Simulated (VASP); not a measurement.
These are HSE06 screened hybrid, VASP's PBE PAW potentials (set 64) (plane waves; VASP) values and carry that method's errors.

Input for VASP

INCAR:
```
SYSTEM=LiSi64
PREC=Normal; ENCUT=400; LREAL=Auto
LASPH=.TRUE.; ISYM=0; NELECT=259.0
EDIFF=1E-5; NELM=50; NELMIN=4
ALGO=Normal
ISMEAR=0; SIGMA=0.05
GGA=PE; LHFCALC=.TRUE.; AEXX=0.25
HFSCREEN=0.2; PRECFOCK=Fast
ISPIN=2; MAGMOM=65*0.0154; NUPDOWN=1
ISIF=0
LWAVE=.FALSE.; LCHARG=.FALSE.; LORBIT=10
```

**KPOINTS**
```
Automatic
0
G
 1 1 1
0 0 0
```

**POSCAR**
```
LiSi64
1
   10.9370747000     0.0000000000     0.0000000000
    0.0000000000    10.9370747000     0.0000000000
    0.0000000000     0.0000000000    10.9370747000
Si Li
64 1
Direct
  0.4994333324   0.9998846895   0.9997669854
  0.6281702307   0.1218302673   0.1226012278
  0.7507607211   0.2501410332   0.9998555885
  0.8745960795   0.3753565179   0.1260003879
  0.7505577935   0.9998239883   0.2502962773
  0.8746167266   0.1249048755   0.3746626334
  0.9996560050   0.0002504916   0.9999008468
  0.1247835831   0.1245012322   0.1249179297
  0.2497044149   0.2492693635   0.0004166300
  0.3744290842   0.3752353022   0.1250524431
  0.5002106661   0.5003860944   0.0008050095
  0.6253690410   0.6246659884   0.1251999794
  0.7499627084   0.7497151496   0.0001108167
  0.8745264870   0.8754227053   0.1251444744
  0.2488983523   0.9998711682   0.2488807816
  0.3742532109   0.1223333866   0.3745853958
  0.5035524017   0.2449914568   0.2468925430
  0.6264149432   0.3756538834   0.3754009017
  0.7497166012   0.5006379610   0.2495284599
  0.8745987780   0.6239236070   0.3746690904
  0.5004455186   0.9999661071   0.5008075820
  0.6253722483   0.1243449360   0.6254317296
  0.7501057832   0.2491886069   0.5007976890
  0.8747147600   0.3753293371   0.6253427874
  0.7498606836   0.0003133237   0.7497226470
  0.8744314145   0.1244313144   0.8745153927
  0.9991352300   0.4998061025   0.9998405856
  0.1222748489   0.6275493486   0.1224450119
  0.2505337312   0.7500748116   0.9996057753
  0.3747485348   0.8752206839   0.1255143955
  0.0001378358   0.2493158084   0.2496987907
  0.1245823795   0.3750760373   0.3752690680
  0.2456524638   0.5045456993   0.2461890375
  0.3745281740   0.6259868178   0.3747540303
  0.5004863572   0.7496198450   0.2494408140
  0.6252974107   0.8752766878   0.3746886710
  0.9992869675   0.9999046002   0.4997316986
  0.1223813471   0.1216136040   0.6284751259
  0.2471225259   0.2451959389   0.5046458604
  0.3748922520   0.3757661448   0.6275122297
  0.5040312853   0.5048583720   0.5052380030
  0.6288497550   0.6282206026   0.6289049978
  0.7511460363   0.7504144182   0.4995973354
  0.8747847762   0.8757406256   0.6254481655
  0.2504663251   0.9997447489   0.7505728775
  0.3746985657   0.1248667696   0.8748166218
  0.5006296057   0.2490975302   0.7501863711
  0.6251286690   0.3753493009   0.8751596159
  0.7507554315   0.4997798756   0.7508196676
  0.8747844610   0.6248278129   0.8747381133
  0.9990933704   0.7500499415   0.2503548373
  0.1252226672   0.8751998073   0.3748093724
  0.0000909443   0.5005658467   0.5008438830
  0.1250296191   0.6249616715   0.6254233787
  0.2495427577   0.7498168158   0.5007880463
  0.3746394056   0.8752914060   0.6254633552
  0.9994068815   0.2500841160   0.7506245311
  0.1254559861   0.3753364180   0.8749958308
  0.2491160813   0.5011045286   0.7501656272
  0.3747047933   0.6240431579   0.8749474580
  0.4994171890   0.7503840265   0.7509953049
  0.6254078124   0.8757311366   0.8748731693
  0.9998857724   0.7498645105   0.7498211527
  0.1251591068   0.8753190121   0.8746941414
  0.3752120747   0.3767896314   0.3751348184
```

POTCAR, in this order: Si Li (PBE.64 set). Program: vasp_gam. Read from the step before: WAVECAR.

Output

**OUTCAR**
```
 ion  position               nearest neighbor table
   1  0.499  1.000  1.000-   2 2.36  46 2.37  62 2.37  30 2.37
   2  0.628  0.122  0.123-  17 2.35   5 2.35   1 2.36   3 2.36
   3  0.751  0.250  1.000-   2 2.36  26 2.37   4 2.37  48 2.37
   4  0.875  0.375  0.126-  19 2.36  27 2.37   3 2.37  31 2.37
   5  0.751  1.000  0.250-   2 2.35   6 2.36  14 2.36  36 2.36
   6  0.875  0.125  0.375-   5 2.36  37 2.37  31 2.37  23 2.37
   7  1.000  0.000  1.000-   8 2.36  26 2.37  14 2.37  64 2.37
   8  0.125  0.125  0.125-  15 2.35   9 2.36  31 2.36   7 2.36
   9  0.250  0.249  0.000-   8 2.36  46 2.37  10 2.37  58 2.37
  10  0.374  0.375  0.125-  11 2.37   9 2.37  33 2.40  17 2.41  65 2.74
  11  0.500  0.500  0.001-  12 2.36  60 2.37  10 2.37  48 2.37
  12  0.625  0.625  0.125-  19 2.35  11 2.36  35 2.36  13 2.37
  13  0.750  0.750  0.000-  12 2.37  50 2.37  14 2.37  62 2.37
  14  0.875  0.875  0.125-   5 2.36  51 2.37   7 2.37  13 2.37
  15  0.249  1.000  0.249-   8 2.35  16 2.36  30 2.36  52 2.36
  16  0.374  0.122  0.375-  15 2.36  21 2.37  17 2.40  39 2.40  65 2.78
  17  0.504  0.245  0.247-   2 2.35  16 2.40  10 2.41  18 2.41  65 2.45
  18  0.626  0.376  0.375-  19 2.36  23 2.37  41 2.41  17 2.41  65 2.75
  19  0.750  0.501  0.250-  12 2.35  20 2.36   4 2.36  18 2.36
  20  0.875  0.624  0.375-  19 2.36  43 2.37  51 2.37  53 2.37
  21  0.500  1.000  0.501-  22 2.36  16 2.37  56 2.37  36 2.37
  22  0.625  0.124  0.625-  25 2.35  21 2.36  23 2.36  47 2.36
  23  0.750  0.249  0.501-  22 2.36   6 2.37  24 2.37  18 2.37
  24  0.875  0.375  0.625-  49 2.36  53 2.37  57 2.37  23 2.37
...
```

### OSZICAR
```
       N       E                     dE             d eps       ncg     rms          rms(c)
DAV:   1    -0.385426608209E+03   -0.38543E+03   -0.12644E+01   660   0.793E+00    0.195E+01
DAV:   2    -0.385548684938E+03   -0.12208E+00   -0.31614E-01   771   0.121E+00    0.127E+01
DAV:   3    -0.385536105346E+03    0.12580E-01   -0.16995E-02   729   0.238E-01    0.755E+00
DAV:   4    -0.385530067111E+03    0.60382E-02   -0.31411E-03   765   0.105E-01    0.436E+00
DAV:   5    -0.385527947033E+03    0.21201E-02   -0.86576E-04   729   0.552E-02    0.250E+00
DAV:   6    -0.385527246329E+03    0.70070E-03   -0.30389E-04   729   0.323E-02    0.143E+00
DAV:   7    -0.385527017640E+03    0.22869E-03   -0.13173E-04   735   0.202E-02    0.809E-01
DAV:   8    -0.385526956385E+03    0.61255E-04   -0.55572E-05   531   0.121E-02    0.467E-01
DAV:   9    -0.385526943667E+03    0.12718E-04   -0.33045E-05   405   0.891E-03    0.264E-01
DAV:  10    -0.385526944218E+03   -0.55099E-06   -0.18834E-05   378   0.602E-03
   1 F= -.38552694E+03 E0= -.38552693E+03  d E =-.295006E-04  mag=     1.0000
```

File OUTCAR:
```
------------------------ aborting loop because EDIFF is reached ----------------------------------------
  volume of cell :     1308.29
      direct lattice vectors                 reciprocal lattice vectors
    10.937074700  0.000000000  0.000000000     0.091432127  0.000000000  0.000000000
     0.000000000 10.937074700  0.000000000     0.000000000  0.091432127  0.000000000
     0.000000000  0.000000000 10.937074700     0.000000000  0.000000000  0.091432127
 POSITION                                       TOTAL-FORCE (eV/Angst)
 -----------------------------------------------------------------------------------
      5.46234     10.93581     10.93453        -0.057759      0.051312      0.046610
      6.87034      1.33247      1.34090         0.023937     -0.023009      0.036130
      8.21113      2.73581     10.93550         0.060526     -0.055246      0.026248
      9.56552      4.10530      1.37808        -0.026171      0.015637      0.023540
      8.20891     10.93515      2.73751         0.065325      0.040979     -0.042773
      9.56575      1.36609      4.09771        -0.030833     -0.019076     -0.026996
     10.93331      0.00274     10.93599        -0.059259      0.046064      0.037797
      1.36477      1.36168      1.36624         0.044246     -0.029222      0.033667
      2.73104      2.72628      0.00456         0.064193     -0.053905      0.040514
      4.09516      4.10398      1.36771        -0.033705      0.031308      0.019783
      5.47084      5.47276      0.00880        -0.071256      0.055569      0.026580
      6.83971      6.83202      1.36932         0.029689     -0.011130      0.029658
      8.20240      8.19969      0.00121         0.056351     -0.040701      0.035438
      9.56476      9.57456      1.36871        -0.024296      0.018335      0.032252
      2.72222     10.93567      2.72203         0.089108      0.068242     -0.018384
      4.09324      1.33797      4.09687        -0.028689     -0.022748     -0.019256
      5.50739      2.67949      2.70028        -0.079926     -0.034278     -0.040933
      6.85115      4.10855      4.10579         0.044577      0.013217     -0.047144
      8.19971      5.47551      2.72911         0.066923      0.039005     -0.024787
      9.56555      6.82390      4.09778        -0.016057     -0.013421     -0.017850
      5.47341     10.93670      5.47737        -0.080680      0.046909      0.030696
      6.83974      1.35997      6.84039         0.021671     -0.018457      0.030251
      8.20396      2.72539      5.47726         0.071980     -0.041988      0.034917
      9.56682      4.10500      6.83942        -0.032089      0.021330      0.032284
      8.20128      0.00343      8.19977         0.063869      0.042253     -0.025241
      9.56372      1.36091      9.56464        -0.020248     -0.021380     -0.016065
     10.92762      5.46642     10.93533        -0.065331      0.051887      0.026806
      1.33733      6.86355      1.33919         0.046244     -0.036459      0.051055
      2.74011      8.20362     10.93276         0.045230     -0.046039      0.043247
      4.09865      9.57235      1.37276        -0.037646      0.028253      0.034878
      0.00151      2.72679      2.73097        -0.075354     -0.047234     -0.030253
      1.36257      4.10223      4.10435         0.027337      0.037744     -0.049661
      2.68672      5.51825      2.69259         0.111284      0.050879     -0.041497
      4.09624      6.84646      4.09871        -0.027971     -0.025815     -0.026690
      5.47386      8.19865      2.72815        -0.077938     -0.054524     -0.027925
      6.83892      9.57297      4.09800         0.023690      0.029910     -0.021775
     10.92928     10.93603      5.46560        -0.060761      0.044785      0.037948
      1.33849      1.33010      6.87368         0.041802     -0.011298      0.019497
      2.70280      2.68173      5.51935         0.086957     -0.050816      0.040158
      4.10022      4.10978      6.86315        -0.044750      0.013561      0.026102
      5.51263      5.52167      5.52583        -0.095137      0.048694      0.024554
      6.87778      6.87090      6.87838         0.019267     -0.034399      0.021387
      8.21534      8.20734      5.46413         0.055645     -0.052314      0.053932
      9.56759      9.57804      6.84057        -0.029785      0.004687      0.029135
      2.73937     10.93428      8.20907         0.054683      0.055391     -0.040982
      4.09811      1.36568      9.56793        -0.031703     -0.019966     -0.030720
      5.47542      2.72440      8.20484        -0.070549     -0.045082     -0.035280
      6.83708      4.10522      9.57169         0.030844      0.018205     -0.039907
      8.21107      5.46613      8.21177         0.062236      0.055462     -0.035313
      9.56758      6.83379      9.56708        -0.032294     -0.008294     -0.022529
     10.92716      8.20335      2.73815        -0.072847     -0.034396     -0.041312
      1.36957      9.57213      4.09932         0.032267      0.026091     -0.033231
      0.00099      5.47473      5.47777        -0.081631      0.040320      0.028103
      1.36746      6.83525      6.84030         0.036135     -0.020017      0.033024
      2.72927      8.20080      5.47716         0.077254     -0.059454      0.028900
      4.09746      9.57313      6.84074        -0.021143      0.028895      0.022836
     10.93059      2.73519      8.20964        -0.069597     -0.047551     -0.032321
      1.37212      4.10508      9.56989         0.031007      0.026853     -0.033764
      2.72460      5.48062      8.20462         0.082276      0.032724     -0.050281
      4.09817      6.82521      9.56937        -0.024308     -0.016893     -0.024695
      5.46216      8.20701      8.21369        -0.047204     -0.061430     -0.048581
      6.84013      9.57794      9.56855         0.020985      0.005423     -0.023724
     10.93583      8.20132      8.20085        -0.060548     -0.045567     -0.031891
      1.36887      9.57343      9.56660         0.030781      0.021625     -0.019837
      4.10372      4.12098      4.10288        -0.030856     -0.009439     -0.016331
 -----------------------------------------------------------------------------------
    total drift:                               -0.030412      0.020403      0.011772
  FREE ENERGIE OF THE ION-ELECTRON SYSTEM (eV)
  ---------------------------------------------------
  free  energy   TOTEN  =      -385.5269442180 eV

  energy  without entropy=     -385.5269147173  energy(sigma->0) =     -385.52692947

  exchange ACFDT corr.  =         0.00000000  see jH, gK, PRB 81, 115126

 total charge

# of ion       s       p       d       tot
------------------------------------------
    1        0.755   0.964   0.000   1.719
    2        0.747   0.970   0.000   1.717
    3        0.755   0.964   0.000   1.719
    4        0.748   0.965   0.000   1.714
    5        0.747   0.971   0.000   1.718
    6        0.747   0.967   0.000   1.713
    7        0.754   0.963   0.000   1.717
    8        0.746   0.970   0.000   1.716
    9        0.755   0.962   0.000   1.717
   10        0.748   0.958   0.000   1.705
   11        0.755   0.962   0.000   1.717
   12        0.746   0.970   0.000   1.717
   13        0.754   0.962   0.000   1.717
   14        0.749   0.966   0.000   1.715
   15        0.746   0.969   0.000   1.715
   16        0.746   0.960   0.000   1.705
   17        0.759   0.963   0.000   1.721
   18        0.755   0.955   0.000   1.710
   19        0.747   0.970   0.000   1.716
   20        0.747   0.967   0.000   1.713
   21        0.755   0.963   0.000   1.717
   22        0.746   0.971   0.000   1.717
   23        0.755   0.962   0.000   1.717
...
```
(Selected blocks of OUTCAR.)

The cell is charged, with a uniform compensating background. The supercell is sampled at Γ alone, which is coarse: total energies, pressure and levels can be off, energies of defects by several tenths of an eV.

The cell is a supercell with a defect, built from Si (diamond): Li_i, charge -2. Interstitial Li is a shallow donor in Si, so the added electrons sit in conduction-band states spread over the whole cell: this is not a bound -2 state of the defect. The total moment was held at 1 μB. The cell's shape comes from a PBE relaxation.
